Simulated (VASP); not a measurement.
# LuP (CsCl type) (Pm-3m) in VASP: a series of runs

Runs on LuP (CsCl type). Level: LDA. Tasks: single point.

Program: VASP 6.6.1. These are calculated values, not measurements. Logs are shortened: lines on timing, memory, paths and dates and some standing lists are left out, and cuts for length are marked.

## (1) The cell of the first run

It takes space group Pm-3m (No. 221, cubic). The conventional cell has a = 2.796 Å, b = 2.796 Å, c = 2.796 Å, α = 90.00°, β = 90.00°, γ = 90.00°. Within 3.2 Å of Lu (site symmetry m-3m) lie 8 P at 2.42 Å and 6 Lu at 2.80 Å. Within 3.2 Å of P (site symmetry m-3m) lie 8 Lu at 2.42 Å and 6 P at 2.80 Å.

## (2) Single point, LDA (10.93 Å³/atom)

Contents of INCAR:

```
SYSTEM = LuP
PREC = Accurate
ENCUT = 520
EDIFF = 1E-6
ISMEAR = -1
SIGMA = 0.1
LREAL = .FALSE.
LASPH = .TRUE.
NELM = 60
ALGO = Normal
ISIF = 2
LWAVE = .FALSE.
LCHARG = .FALSE.
GGA = CA
NBANDS = 22
```

Contents of KPOINTS:

```
Automatic mesh
0
G
  12 12 12
  0 0 0
```

Contents of POSCAR:

```
LuP
1.0
    2.7964760528      0.0000000000      0.0000000000
    0.0000000000      2.7964760528      0.0000000000
    0.0000000000      0.0000000000      2.7964760528
Lu P
1 1
Direct
    0.0000000000      0.0000000000      0.0000000000
    0.5000000000      0.5000000000      0.5000000000
```

Potentials or basis: VASP PAW PBE potentials, release 64 (Lu, P).

Run with:

```sh
> cat potpaw_PBE.64/Lu/POTCAR potpaw_PBE.64/P/POTCAR > POTCAR
> mpirun -np 1 vasp_std > vasp.out
```

OUTCAR:

```text
SYSTEM = LuP
   PREC = Accurate
   ENCUT = 520
   EDIFF = 1E-6
   ISMEAR = -1
   LREAL = .FALSE.
   LASPH = .TRUE.
   NELM = 60
   ISIF = 2
   GGA = CA

 ion  position               nearest neighbor table
   1  0.000  0.000  0.000-   2 2.42   2 2.42   2 2.42   2 2.42   2 2.42   2 2.42   2 2.42   2 2.42

   2  0.500  0.500  0.500-   1 2.42   1 2.42   1 2.42   1 2.42   1 2.42   1 2.42   1 2.42   1 2.42

  LATTYP: Found a simple cubic cell.
 ALAT       =     2.7964760528

  Lattice vectors:

 A1 = (   2.7964760528,   0.0000000000,   0.0000000000)
 A2 = (   0.0000000000,   2.7964760528,   0.0000000000)
 A3 = (   0.0000000000,   0.0000000000,   2.7964760528)

Analysis of symmetry for initial positions (statically):
=====================================================================
 Subroutine PRICEL returns:
 Original cell was already a primitive cell.

 Routine SETGRP: Setting up the symmetry group for a
 simple cubic supercell.

 Subroutine GETGRP returns: Found 48 space group operations
 (whereof 48 operations were pure point group operations)
 out of a pool of 48 trial point group operations.

The static configuration has the point symmetry O_h .

Analysis of symmetry for dynamics (positions and initial velocities):
=====================================================================
 Subroutine PRICEL returns:
 Original cell was already a primitive cell.

 Routine SETGRP: Setting up the symmetry group for a
 simple cubic supercell.

 Subroutine GETGRP returns: Found 48 space group operations
 (whereof 48 operations were pure point group operations)
 out of a pool of 48 trial point group operations.

The dynamic configuration has the point symmetry O_h .

 Subroutine INISYM returns: Found 48 space group operations
 (whereof 48 operations are pure point group operations),
 and found     1 'primitive' translations

----------------------------------------------------------------------------------------

                                     Primitive cell

  volume of cell :      21.8692

  direct lattice vectors                    reciprocal lattice vectors
     2.796476053  0.000000000  0.000000000     0.357592907  0.000000000  0.000000000
     0.000000000  2.796476053  0.000000000     0.000000000  0.357592907  0.000000000
     0.000000000  0.000000000  2.796476053     0.000000000  0.000000000  0.357592907

  length of vectors
[... 78 lines left out ...]
   LSORBIT =      F    spin-orbit coupling
   LASPH  =      T    aspherical Exc in radial PAW
   ENCUT  =  520.0 eV  38.22 Ry    6.18 a.u.   5.20  5.20  5.20*2*pi/ulx,y,z
   NELM   =     60;   NELMIN=  2; NELMDL= -5     # of ELM steps
   EDIFF  = 0.1E-05   stopping-criterion for ELM
   LREAL  =      F    real-space projection
   EDIFFG = 0.1E-04   stopping-criterion for IOM
   NSW    =      0    number of steps for IOM
   IBRION =     -1    ionic relax: 0-MD 1-quasi-New 2-CG
   NFREE  =      0    steps in history (QN), initial steepest desc. (CG)
   ISIF   =      2    stress and relaxation
   ISYM   =      2    0-nonsym 1-usesym 2-fastsym
   POTIM  = 0.5000    time-step for ionic-motion
   TEBEG  =    0.0;   TEEND  =   0.0 temperature during run
   PSTRESS=    0.0 pullay stress
   NELECT =      30.0000    total number of electrons
   NUPDOWN=      -1.0000    fix difference up-down
   EMIN   =  10.00;   EMAX   =-10.00  energy-range for DOS
   EFERMI =   0.00;   METHOD = LEGACY
   ISMEAR =    -1;   SIGMA  =   0.10  broadening in eV -4-tet -1-fermi 0-gaus
   EFERMI_NEDOS =   21; number of points for ismear=-14 and -15
   IALGO  =     38    algorithm
   IMIX   =      4    mixing-type and parameters
     AMIX     =   0.40;   BMIX     =  1.00
     AMIX_MAG =   1.60;   BMIX_MAG =  1.00
  volume/ion in A,a.u.               =      10.93        73.79
  Fermi-wavevector in a.u.,A,eV,Ry     =   1.819020  3.437449 45.019417  3.308834
  Thomas-Fermi vector in A             =   2.875892
   LORBIT       =      0    0 simple, 1 ext, 2 COOP (PROOUT), +10 PAW based schemes
   GGA     = CA    functional components
   LHFCALC =     F    Hartree Fock is set to
   AEXX    =    0.0000 exact exchange contribution
   IVDW    =     0    specifies the selected vdW correction
   LEPSILON=     F    determine dielectric tensor
   LRPA    =     F    only Hartree local field effects (RPA)
 non-spin polarized calculation
  energy-cutoff  :      520.00
  volume of cell :       21.87
 maximum number of plane-waves:       624
 NGX is ok and might be reduce to    24
   NGX = 11   NGY = 11   NGZ = 11

 number of electron      30.0000000 magnetization

 Free energy of the ion-electron system (eV)
  ---------------------------------------------------
  ext. energy  EPLUGINS =         0.00000000
  ---------------------------------------------------
  free energy    TOTEN  =        -8.86616442 eV

  energy without entropy =       -8.82065958  energy(sigma->0) =       -8.84341200

 E-fermi :  10.2388     XC(G=0): -15.0048

 val. band max:       10.2257116070   @ k =   0.2500   0.1667   0.0000
 cond. band min:      10.2703734221   @ k =   0.4167   0.3333   0.0000
 fundamental gap:      0.0446618151
 Fermi energy:        10.2387597295

 k-point     1 :       0.0000    0.0000    0.0000
  band No.  band energies     occupation
      1     -44.8746      2.00000
      2     -15.2607      2.00000
      3     -15.2607      2.00000
      4     -15.2607      2.00000
      5      -4.9993      2.00000
      6       5.6351      2.00000
[... 589 lines left out ...]
     21      21.3625      0.00000
     22      23.8483      0.00000

 [... further k-points ...]

------------------------ aborting loop because EDIFF is reached ----------------------------------------

  FORCE on cell =-STRESS in cart. coord.  units (eV):
  Direction    XX          YY          ZZ          XY          YZ          ZX
  --------------------------------------------------------------------------------------
  -------------------------------------------------------------------------------------
  Total       20.0128444     20.0128444     20.0128444     -0.0000000     -0.0000000      0.0000000
  in kB     1466.1759325   1466.1759325   1466.1759325     -0.0000000     -0.0000000      0.0000000
  external PRESSURE =    1466.1759325 kB  Pullay stress =       0.0000000 kB

 VOLUME and BASIS-vectors are now :
 -----------------------------------------------------------------------------
  energy-cutoff  :      520.00
  volume of cell :       21.87
      direct lattice vectors                 reciprocal lattice vectors
     2.796476053  0.000000000  0.000000000     0.357592907  0.000000000  0.000000000
     0.000000000  2.796476053  0.000000000     0.000000000  0.357592907  0.000000000
     0.000000000  0.000000000  2.796476053     0.000000000  0.000000000  0.357592907

 POSITION                                       TOTAL-FORCE (eV/Angst)
 -----------------------------------------------------------------------------------
      0.00000      0.00000      0.00000         0.000000      0.000000      0.000000
      1.39824      1.39824      1.39824         0.000000      0.000000      0.000000
 -----------------------------------------------------------------------------------
    total drift:                               -0.000000      0.000000      0.000000

  FREE ENERGIE OF THE ION-ELECTRON SYSTEM (eV)
  ---------------------------------------------------
  free  energy   TOTEN  =        -8.8661644233 eV

  energy  without entropy=       -8.8206595778  energy(sigma->0) =       -8.84341200
```

Wall time 57 s (1 thread of Intel Xeon 8259CL, shared host); peak memory 0.17 GiB.

Results:

* Free energy: -8.8662 eV
* Pressure: 146.6 GPa
* Band gap on the k mesh: zero (bands 15 and 16 overlap by 3.18 eV)

Caveat: the cell stands under pressure; the PAW data sets were made with another functional, which shifts forces and pressure a little; spin-orbit coupling is left out, which moves the levels of the heavy elements.

## (3) Single point, LDA (12.76 Å³/atom)

This run uses another cell than the first one, of 12.76 Å³/atom.

Contents of INCAR:

```
SYSTEM = LuP
ALGO = Normal
EDIFF = 1E-6
ENCUT = 520
GGA = CA
ISIF = 2
ISMEAR = -1
LASPH = .True.
LCHARG = .False.
LREAL = .False.
LWAVE = .False.
NBANDS = 22
NELM = 100
PREC = Accurate
SIGMA = 0.1
```

Contents of KPOINTS:

```
k-points
0
Gamma
  12 12 12
  0 0 0
```

Contents of POSCAR:

```
LuP
1.0
    2.9439247259      0.0000000000      0.0000000000
    0.0000000000      2.9439247259      0.0000000000
    0.0000000000      0.0000000000      2.9439247259
Lu P
1 1
Direct
    0.0000000000      0.0000000000      0.0000000000
    0.5000000000      0.5000000000      0.5000000000
```

Potentials or basis: VASP PAW PBE potentials, release 64 (Lu, P).

Run with:

```sh
> cat potpaw_PBE.64/Lu/POTCAR potpaw_PBE.64/P/POTCAR > POTCAR
> mpirun -np 1 vasp_std > vasp.out
```

Run time: 52 s. Hardware: 1 thread of Intel Xeon 8259CL, shared host; peak memory 0.17 GiB.

Results (log left out):

```yaml
Free_energy: -11.3361 eV
Pressure: 76.5 GPa
Band_gap_on_the_k_mesh: zero (bands 15 and 16 overlap by 2.28 eV)
```

Levels at points of the mesh, in eV from the Fermi level:
```
           k point  band 13  band 14  band 15  band 16  band 17  band 18
(0.00, 0.00, 0.00)    -2.48    -2.48     1.45     1.45     1.45     6.20
(0.50, 0.00, 0.00)    -4.31    -1.42    -1.42    -0.27     5.27     7.66
(0.50, 0.50, 0.00)    -3.18    -3.18    -1.81     2.28     2.28     2.84
(0.50, 0.50, 0.50)    -4.34    -4.34    -3.86     6.33     6.33     6.33
```

Caveat: the cell stands under pressure; the PAW data sets were made with another functional, which shifts forces and pressure a little; spin-orbit coupling is left out, which moves the levels of the heavy elements.

## (4) Single point, LDA (12.76 Å³/atom)

This run uses another cell than the first one, of 12.76 Å³/atom.

Contents of INCAR:

```
PREC = Accurate
ENCUT = 520
EDIFF = 1E-6
ISMEAR = -1
SIGMA = 0.1
LREAL = False
LASPH = True
NELM = 100
ALGO = Normal
ISIF = 2
LWAVE = False
LCHARG = False
GGA = CA
NBANDS = 22
```

Contents of KPOINTS:

```
regular mesh
0
Gamma
  12 12 12
```

POSCAR is that of step 3.

Run with:

```sh
> cat potpaw_PBE.64/Lu/POTCAR potpaw_PBE.64/P/POTCAR > POTCAR
> mpirun -np 1 vasp_std > vasp.out
```

Wall time 51 s (1 thread of Intel Xeon 8259CL, shared host); peak memory 0.18 GiB.

The run converged. Its results:

```
Free energy            : -11.3361 eV
Pressure               : 76.5 GPa
Band gap on the k mesh : zero (bands 15 and 16 overlap by 2.28 eV)
```

Levels at points of the mesh, in eV from the Fermi level:
| k point | band 13 | band 14 | band 15 | band 16 | band 17 | band 18 |
| --- | --- | --- | --- | --- | --- | --- |
| (0.00, 0.00, 0.00) | -2.48 | -2.48 | 1.45 | 1.45 | 1.45 | 6.20 |
| (0.50, 0.00, 0.00) | -4.31 | -1.42 | -1.42 | -0.27 | 5.27 | 7.66 |
| (0.50, 0.50, 0.00) | -3.18 | -3.18 | -1.81 | 2.28 | 2.28 | 2.84 |
| (0.50, 0.50, 0.50) | -4.34 | -4.34 | -3.86 | 6.33 | 6.33 | 6.33 |

Caveat: the cell stands under pressure; the PAW data sets were made with another functional, which shifts forces and pressure a little; spin-orbit coupling is left out, which moves the levels of the heavy elements.
